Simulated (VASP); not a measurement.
# LaAs2S4Cl (P4/mmm) in VASP: notebook, part 2 of 2

VASP 6.6.1. The steps go on from the part before.

## (3) Relaxation of cell and atoms, PBE

This run uses another cell than the first one, of 21.23 Å³/atom.

INCAR

```
PREC = Accurate
ENCUT = 600
EDIFF = 1E-7
ISMEAR = 0
SIGMA = 0.03
LREAL = F
LASPH = T
NELM = 100
ALGO = Normal
ISIF = 3
LWAVE = F
LCHARG = F
GGA = PE
IBRION = 2
NSW = 80
EDIFFG = -0.02
```

KPOINTS

```
Automatic mesh
0
Gamma
  6 6 2
```

POSCAR

```
LaAs2S4Cl
1.0
    4.1713975494      0.0000000000      0.0000000000
    0.0000000000      4.1713975494      0.0000000000
    0.0000000000      0.0000000000      9.7601981293
La As Cl S
1 2 1 4
Direct
    0.0000000000      0.0000000000      0.0000000000
    0.5000000000      0.5000000000      0.2783770000
    0.5000000000      0.5000000000      0.7216230000
    0.0000000000      0.0000000000      0.5000000000
    0.0000000000      0.5000000000      0.1616560000
    0.0000000000      0.5000000000      0.8383440000
    0.5000000000      0.0000000000      0.1616560000
    0.5000000000      0.0000000000      0.8383440000
```

Potentials or basis: VASP PAW PBE potentials, release 64 (La, As, Cl, S).

Launch:

```
cat potpaw_PBE.64/La/POTCAR potpaw_PBE.64/As/POTCAR potpaw_PBE.64/Cl/POTCAR potpaw_PBE.64/S/POTCAR > POTCAR
mpirun -np 1 vasp_std > vasp.out
```

OUTCAR:

```text
PREC = Accurate
   ENCUT = 600
   EDIFF = 1E-7
   ISMEAR = 0
   LREAL = F
   LASPH = T
   NELM = 100
   ISIF = 3
   GGA = PE
   IBRION = 2
   NSW = 80
   EDIFFG = -0.02

 ion  position               nearest neighbor table
   1  0.000  0.000  0.000-   5 2.62   6 2.62   7 2.62   8 2.62   5 2.62   6 2.62   7 2.62   8 2.62

   2  0.500  0.500  0.278-   5 2.38   7 2.38   7 2.38   5 2.38
   3  0.500  0.500  0.722-   6 2.38   8 2.38   8 2.38   6 2.38
   4  0.000  0.000  0.500-
   5  0.000  0.500  0.162-   2 2.38   2 2.38   1 2.62   1 2.62
   6  0.000  0.500  0.838-   3 2.38   3 2.38   1 2.62   1 2.62
   7  0.500  0.000  0.162-   2 2.38   2 2.38   1 2.62   1 2.62
   8  0.500  0.000  0.838-   3 2.38   3 2.38   1 2.62   1 2.62

  LATTYP: Found a simple tetragonal cell.
 ALAT       =     4.1713975494
 C/A-ratio  =     2.3397909247

  Lattice vectors:

 A1 = (   4.1713975494,   0.0000000000,   0.0000000000)
 A2 = (   0.0000000000,   4.1713975494,   0.0000000000)
 A3 = (   0.0000000000,   0.0000000000,   9.7601981293)

Analysis of symmetry for initial positions (statically):
=====================================================================
 Subroutine PRICEL returns:
 Original cell was already a primitive cell.

 Routine SETGRP: Setting up the symmetry group for a
 simple tetragonal supercell.

 Subroutine GETGRP returns: Found 16 space group operations
 (whereof 16 operations were pure point group operations)
 out of a pool of 16 trial point group operations.

The static configuration has the point symmetry D_4h.

Analysis of symmetry for dynamics (positions and initial velocities):
=====================================================================
 Subroutine PRICEL returns:
 Original cell was already a primitive cell.

 Routine SETGRP: Setting up the symmetry group for a
 simple tetragonal supercell.

 Subroutine GETGRP returns: Found 16 space group operations
 (whereof 16 operations were pure point group operations)
 out of a pool of 16 trial point group operations.

The dynamic configuration has the point symmetry D_4h.

 Subroutine INISYM returns: Found 16 space group operations
 (whereof 16 operations are pure point group operations),
 and found     1 'primitive' translations

----------------------------------------------------------------------------------------

                                     Primitive cell

  volume of cell :     169.8329

  direct lattice vectors                    reciprocal lattice vectors
     4.171397549  0.000000000  0.000000000     0.239727810  0.000000000  0.000000000
     0.000000000  4.171397549  0.000000000     0.000000000  0.239727810  0.000000000
     0.000000000  0.000000000  9.760198129     0.000000000  0.000000000  0.102456937

  length of vectors
     4.171397549  4.171397549  9.760198129     0.239727810  0.239727810  0.102456937

  position of ions in fractional coordinates (direct lattice)
     0.000000000  0.000000000  0.000000000
     0.500000000  0.500000000  0.278377000
     0.500000000  0.500000000  0.721623000
     0.000000000  0.000000000  0.500000000
     0.000000000  0.500000000  0.161656000
     0.000000000  0.500000000  0.838344000
     0.500000000  0.000000000  0.161656000
     0.500000000  0.000000000  0.838344000

  ion indices of the primitive-cell ions
   primitive index   ion index
                 1           1
                 2           2
                 3           3
                 4           4
                 5           5
[... 59 lines left out ...]
   NGXF,Y,Z  is equivalent  to a cutoff of  28.69, 28.69, 27.25 a.u.
 SYSTEM =  unknown system
   PREC   = accura    normal or accurate (medium, high low for compatibility)
   ISTART =      0    job   : 0-new  1-cont  2-samecut
   ICHARG =      2    charge: 1-file 2-atom 10-const
   ISPIN  =      1    spin polarized calculation?
   LNONCOLLINEAR =      F non collinear calculations
   LSORBIT =      F    spin-orbit coupling
   LASPH  =      T    aspherical Exc in radial PAW
   ENCUT  =  600.0 eV  44.10 Ry    6.64 a.u.   8.33  8.33 19.49*2*pi/ulx,y,z
   NELM   =    100;   NELMIN=  2; NELMDL= -5     # of ELM steps
   EDIFF  = 0.1E-06   stopping-criterion for ELM
   LREAL  =      F    real-space projection
   EDIFFG = -.2E-01   stopping-criterion for IOM
   NSW    =     80    number of steps for IOM
   IBRION =      2    ionic relax: 0-MD 1-quasi-New 2-CG
   NFREE  =      1    steps in history (QN), initial steepest desc. (CG)
   ISIF   =      3    stress and relaxation
   ISYM   =      2    0-nonsym 1-usesym 2-fastsym
   POTIM  = 0.5000    time-step for ionic-motion
   TEBEG  =    0.0;   TEEND  =   0.0 temperature during run
   PSTRESS=    0.0 pullay stress
   NELECT =      52.0000    total number of electrons
   NUPDOWN=      -1.0000    fix difference up-down
   EMIN   =  10.00;   EMAX   =-10.00  energy-range for DOS
   EFERMI =   0.00;   METHOD = LEGACY
   ISMEAR =     0;   SIGMA  =   0.03  broadening in eV -4-tet -1-fermi 0-gaus
   EFERMI_NEDOS =   21; number of points for ismear=-14 and -15
   IALGO  =     38    algorithm
   IMIX   =      4    mixing-type and parameters
     AMIX     =   0.40;   BMIX     =  1.00
     AMIX_MAG =   1.60;   BMIX_MAG =  1.00
  volume/ion in A,a.u.               =      21.23       143.26
  Fermi-wavevector in a.u.,A,eV,Ry     =   1.103406  2.085135 16.565159  1.217505
  Thomas-Fermi vector in A             =   2.239864
   LORBIT       =      0    0 simple, 1 ext, 2 COOP (PROOUT), +10 PAW based schemes
   GGA     = PE    functional components
   LHFCALC =     F    Hartree Fock is set to
   AEXX    =    0.0000 exact exchange contribution
   IVDW    =     0    specifies the selected vdW correction
   LEPSILON=     F    determine dielectric tensor
   LRPA    =     F    only Hartree local field effects (RPA)
 conjugate gradient relaxation of ions
 non-spin polarized calculation
 Gauss-broadening in eV      SIGMA  =   0.03
  energy-cutoff  :      600.00
  volume of cell :      169.83
 maximum number of plane-waves:      5712
 NGX is ok and might be reduce to    36
   NGX = 17   NGY = 17   NGZ = 39

--------------------------------------- Ionic step        1  -------------------------------------------

 number of electron      52.0000004 magnetization

 Free energy of the ion-electron system (eV)
  ---------------------------------------------------
  ext. energy  EPLUGINS =         0.00000000
  ---------------------------------------------------
  free energy    TOTEN  =       -33.57415013 eV

  energy without entropy =      -33.57211292  energy(sigma->0) =      -33.57313153

------------------------ aborting loop because EDIFF is reached ----------------------------------------

  FORCE on cell =-STRESS in cart. coord.  units (eV):
  Direction    XX          YY          ZZ          XY          YZ          ZX
  --------------------------------------------------------------------------------------
  -------------------------------------------------------------------------------------
  Total       24.9801795     24.9801795     19.1028946      0.0000000      0.0000000     -0.0000000
  in kB      235.6591684    235.6591684    180.2137668      0.0000000      0.0000000     -0.0000000
  external PRESSURE =     217.1773679 kB  Pullay stress =       0.0000000 kB
[... 107 lines left out ...]
  FREE ENERGIE OF THE ION-ELECTRON SYSTEM (eV)
  ---------------------------------------------------
  free  energy   TOTEN  =       -36.6620008148 eV

  energy  without entropy=      -36.6600198505  energy(sigma->0) =      -36.66101033

 E-fermi :   3.0313     XC(G=0):  -8.8277

 val. band max:        3.0265477350   @ k =   0.3333   0.3333   0.5000
 cond. band min:       3.0815554978   @ k =   0.5000   0.5000   0.0000
 fundamental gap:      0.0550077627
 Fermi energy:         3.0312578507

 k-point     1 :       0.0000    0.0000    0.0000
  band No.  band energies     occupation
      1     -28.4686      2.00000
      2     -12.7341      2.00000
      3     -12.2819      2.00000
      4     -12.2819      2.00000
      5     -11.0238      2.00000
      6     -10.3478      2.00000
[... 669 lines left out ...]
     30       5.7868      0.00000
     31       5.8681      0.00000

[... ionic steps 4 to 27 ...]

--------------------------------------- Ionic step       28  -------------------------------------------

 number of electron      51.9999996 magnetization

------------------------ aborting loop because EDIFF is reached ----------------------------------------
[... 79 lines left out ...]
--------------------------------------- Ionic step       30  -------------------------------------------

 number of electron      51.9999996 magnetization

 Free energy of the ion-electron system (eV)
  ---------------------------------------------------
  ext. energy  EPLUGINS =         0.00000000
  ---------------------------------------------------
  free energy    TOTEN  =       -37.15028135 eV

  energy without entropy =      -37.14725644  energy(sigma->0) =      -37.14876890

 E-fermi :   4.0329     XC(G=0):  -9.3206

 val. band max:        4.0319049965   @ k =   0.5000   0.3333   0.0000
 cond. band min:       4.0376611749   @ k =   0.3333   0.3333   0.0000
 fundamental gap:      0.0057561784
 Fermi energy:         4.0329369645

 k-point     1 :       0.0000    0.0000    0.0000
  band No.  band energies     occupation
      1     -27.5798      2.00000
      2     -11.8665      2.00000
      3     -11.3846      2.00000
      4     -11.3846      2.00000
      5     -10.2314      2.00000
      6      -9.4432      2.00000
[... 704 lines left out ...]
  FREE ENERGIE OF THE ION-ELECTRON SYSTEM (eV)
  ---------------------------------------------------
  free  energy   TOTEN  =       -37.1502813542 eV

  energy  without entropy=      -37.1472564389  energy(sigma->0) =      -37.14876890

 reached required accuracy - stopping structural energy minimisation
```

Wall time 30 min (1 thread of Intel Xeon 6975P-C (Granite Rapids), shared host); peak memory 0.45 GiB.

What came out:

```yaml
Free_energy: -37.1503 eV
Relaxed_volume: 23.73 Å³/atom
Relaxed_cell: a = 4.508 Å, b = 4.508 Å, c = 9.344 Å, α = 90.00°, β = 90.00°, γ = 90.00°
Space_group_after_relaxing_to_0.1_Å: P4/mmm (No. 123)
Energy_gained_by_relaxing: 447.0 meV/atom
Ionic_steps: 30
Pressure_after_relaxing: 0.0 GPa
Largest_force_after_relaxing: 0.019 eV/Å
Band_gap_on_the_k_mesh: zero (bands 26 and 27 overlap by 0.91 eV)
```

Forces in eV/Å, atoms in the order of the input:
```
La   0.000  0.000  0.000
As   0.000  0.000  0.002
As   0.000  0.000 -0.002
Cl   0.000  0.000  0.000
S    0.000  0.000  0.019
S    0.000  0.000 -0.019
S    0.000  0.000  0.019
S    0.000  0.000 -0.019
```

The path:
| step | energy change (eV) | largest force (eV/Å) | pressure (GPa) | volume (Å³) |
| --- | --- | --- | --- | --- |
| 1 | 0.0000 | 2.6128 | 21.72 | 169.83 |
| 2 | -2.3078 | 1.2681 | -6.45 | 250.76 |
| 3 | -3.0879 | 0.8832 | -0.84 | 217.38 |
| 4 | -3.0877 | 0.9055 | -0.58 | 216.36 |
| 5 | -3.2315 | 0.5197 | -0.17 | 214.57 |
| 6 | -3.2802 | 0.3534 | 0.28 | 212.85 |
| 7 | -3.2804 | 0.3820 | 0.31 | 212.75 |
| 8 | -3.3007 | 0.3154 | -0.38 | 214.22 |
| 9 | -3.3078 | 0.2448 | -1.11 | 215.84 |
| 10 | -3.3192 | 0.2501 | -1.09 | 215.03 |
| 11 | -3.3521 | 0.2669 | -1.04 | 212.58 |
| 12 | -3.4117 | 0.2977 | -0.88 | 207.71 |
| 13 | -3.4991 | 0.3828 | -0.34 | 198.05 |
| 14 | -3.4944 | 0.1040 | 2.23 | 178.99 |
| 15 | -3.5249 | 0.4302 | 0.40 | 191.77 |
| 16 | -3.5404 | 0.2762 | 1.15 | 185.36 |
| 17 | -3.5511 | 0.1151 | 0.18 | 185.64 |
| 18 | -3.5534 | 0.0213 | 0.45 | 185.56 |
| 19 | -3.5566 | 0.0525 | 0.16 | 186.89 |
| 20 | -3.5573 | 0.0950 | -0.09 | 188.14 |
| 21 | -3.5604 | 0.0982 | -0.14 | 188.62 |
| 22 | -3.5657 | 0.0809 | -0.25 | 189.56 |
| 23 | -3.5735 | 0.0346 | -0.48 | 191.38 |
| 24 | -3.5745 | 0.0238 | -0.04 | 190.36 |
| 25 | -3.5749 | 0.0230 | -0.19 | 190.70 |
| 26 | -3.5757 | 0.0317 | -0.08 | 190.27 |
| 27 | -3.5759 | 0.0404 | 0.02 | 189.84 |
| 28 | -3.5761 | 0.0239 | 0.00 | 189.85 |
| 29 | -3.5761 | 0.0227 | -0.06 | 189.86 |
| 30 | -3.5761 | 0.0191 | -0.04 | 189.86 |

Final structure:
```
CELL_PARAMETERS angstrom
4.50758 0.00000 0.00000
0.00000 4.50758 0.00000
0.00000 0.00000 9.34409
ATOMIC_POSITIONS crystal
La 0.00000 0.00000 0.00000
As 0.50000 0.50000 0.31943
As 0.50000 0.50000 0.68057
Cl 0.00000 0.00000 0.50000
S 0.00000 0.50000 0.20358
S 0.00000 0.50000 0.79642
S 0.50000 0.00000 0.20358
S 0.50000 0.00000 0.79642
```

Caveat: spin-orbit coupling is left out, which moves the levels of the heavy elements.
